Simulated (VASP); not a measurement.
Here is the system:

```yaml
crystal:
  lattice:
    - [4.77018, 0.00000, 0.00000]
    - [0.00000, 4.77018, 0.00000]
    - [0.00000, 0.00000, 3.21980]
  atoms:
    - { symbol: Sn, position: [0.00000, 0.00000, 0.00000] }
    - { symbol: Sn, position: [0.50000, 0.50000, 0.50000] }
    - { symbol: O, position: [0.30638, 0.30638, 0.00000] }
    - { symbol: O, position: [0.80638, 0.19362, 0.50000] }
    - { symbol: O, position: [0.19362, 0.80638, 0.50000] }
    - { symbol: O, position: [0.69362, 0.69362, 0.00000] }
```

Level of theory: PBEsol GGA, VASP's PBE PAW potentials (set 64) (plane waves; VASP). Settings: 600 eV cut-off, 8×8×10 Γ-centred mesh, Gaussian smearing of 0.050 eV, potentials Sn_d O.

Unless said otherwise, spin-orbit coupling is left out, though it shifts the bands of the heavy elements here.

Each row applies one change to this cell, which was relaxed at other settings and keeps the small stress of the first row; at a fixed cut-off the stress holds a Pulay part, so it need not integrate to ΔE exactly. Stress is in GPa, positive when the cell is compressed; gaps are those on the k-mesh, and 0.00 means metallic.

| change | ΔE (meV/atom) | σxx | σyy | σzz | largest shear component, with its sign (GPa) | largest force (eV/Å) | gap (eV) |
|---|---|---|---|---|---|---|---|
| none | 0.0 | -0.04 | -0.04 | -0.35 | 0.00 | 0.014 | 0.88 |
| uniaxial strain of +0.5 % along x with the ions relaxed | 0.1 | -1.21 | -0.81 | -1.09 | 0.00 | 0.003 | 0.83 |
| uniaxial strain of -0.5 % along x with the ions relaxed | 0.3 | 1.14 | 0.75 | 0.33 | 0.00 | 0.003 | 0.92 |
| uniaxial strain of +1.0 % along x with the ions relaxed | 0.6 | -2.31 | -1.57 | -1.77 | 0.00 | 0.004 | 0.79 |
| uniaxial strain of -1.0 % along x with the ions relaxed | 1.1 | 2.33 | 1.59 | 1.08 | 0.00 | 0.005 | 0.97 |
| uniaxial strain of +1.5 % along x with the ions relaxed | 1.6 | -3.38 | -2.32 | -2.44 | 0.00 | 0.001 | 0.74 |
| uniaxial strain of -1.5 % along x with the ions relaxed | ? | ? | ? | ? | ? | ? | ? |
| uniaxial strain of +2.0 % along x with the ions relaxed | ? | ? | ? | ? | ? | ? | ? |
| uniaxial strain of -2.0 % along x with the ions relaxed | 4.0 | 4.64 | 3.47 | 2.57 | 0.00 | 0.003 | 1.08 |
| uniaxial strain of +2.5 % along x with the ions relaxed | 4.7 | -5.48 | -3.67 | -3.71 | 0.00 | 0.001 | 0.67 |
| uniaxial strain of -2.5 % along x with the ions relaxed | 6.2 | 5.86 | 4.42 | 3.35 | 0.00 | 0.001 | 1.14 |
| uniaxial strain of +3.0 % along x with the ions relaxed | 6.8 | -6.48 | -4.30 | -4.31 | 0.00 | 0.002 | 0.63 |

### Question
Complete the blanks.

### Answer

- uniaxial strain of -1.5 % along x with the ions relaxed, ΔE (meV/atom): 2.4
- uniaxial strain of -1.5 % along x with the ions relaxed, σxx: 3.52
- uniaxial strain of -1.5 % along x with the ions relaxed, σyy: 2.49
- uniaxial strain of -1.5 % along x with the ions relaxed, σzz: 1.84
- uniaxial strain of -1.5 % along x with the ions relaxed, largest shear component, with its sign (GPa): 0.00
- uniaxial strain of -1.5 % along x with the ions relaxed, largest force (eV/Å): 0.005
- uniaxial strain of -1.5 % along x with the ions relaxed, gap (eV): 1.02
- uniaxial strain of +2.0 % along x with the ions relaxed, ΔE (meV/atom): 2.9
- uniaxial strain of +2.0 % along x with the ions relaxed, σxx: -4.44
- uniaxial strain of +2.0 % along x with the ions relaxed, σyy: -3.01
- uniaxial strain of +2.0 % along x with the ions relaxed, σzz: -3.08
- uniaxial strain of +2.0 % along x with the ions relaxed, largest shear component, with its sign (GPa): 0.00
- uniaxial strain of +2.0 % along x with the ions relaxed, largest force (eV/Å): 0.001
- uniaxial strain of +2.0 % along x with the ions relaxed, gap (eV): 0.70

Failed runs are left out, and for metals the shear rows, which the mesh's noise covers.

The compound is SnO2 in the rutile structure.
